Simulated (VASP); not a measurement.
Mg$_{2}$Sn (antifluorite) is relaxed at rising pressure, each step from the one before. Symmetry mostly holds the structure type, and other phases were not tried. The mesh follows the cell, and a change of mesh leaves a small step in the series.

Input:

```cif
data_Mg2Sn
_chemical_formula_sum 'Mg2 Sn1'
_space_group_name_H-M_alt 'P 1'
_space_group_IT_number 1
_cell_length_a 4.76792
_cell_length_b 4.76792
_cell_length_c 4.76792
_cell_angle_alpha 60.000
_cell_angle_beta 60.000
_cell_angle_gamma 60.000
loop_
_space_group_symop_operation_xyz
  'x, y, z'
loop_
_atom_site_label
_atom_site_type_symbol
_atom_site_fract_x
_atom_site_fract_y
_atom_site_fract_z
_atom_site_occupancy
Mg1 Mg 0.25000 0.25000 0.25000 1
Mg2 Mg 0.75000 0.75000 0.75000 1
Sn1 Sn 0.00000 0.00000 0.00000 1
```

Computed with PBEsol GGA, VASP's PBE PAW potentials (set 64) (plane waves; VASP 6.6.1). Settings: 500 eV cut-off, 8×8×8 Γ-centred mesh, first-order Methfessel-Paxton smearing of 0.10 eV, potentials Mg Sn_d.

Unless said otherwise, spin-orbit coupling is left out, though it shifts the bands of the heavy elements here.

| P (GPa) | V (Å³/atom) | H − H(0) (eV/atom) | space group | gap on the mesh (eV) | k-mesh |
|---|---|---|---|---|---|
| 0 | 25.55 | 0.000 | Fm-3m | 0.00 | 8×8×8 |
| 5 | 23.23 | 0.758 | Fm-3m | 0.00 | 8×8×8 |
| 10 | 21.70 | 1.459 | Fm-3m | 0.00 | 8×8×8 |
| 20 | ___ | ___ | Fm-3m | 0.00 | 9×9×9 |
| 30 | 18.22 | 3.922 | Fm-3m | 0.00 | 9×9×9 |
| 45 | ___ | ___ | Fm-3m | 0.00 | 9×9×9 |

Q: Fill in the missing entries.

A: 
- 20, V (Å³/atom): 19.66
- 20, H − H(0) (eV/atom): 2.743
- 45, V (Å³/atom): 16.71
- 45, H − H(0) (eV/atom): 5.553

Pressures at which the relaxation failed are left out.

The compound is Mg2Sn in the antifluorite structure.
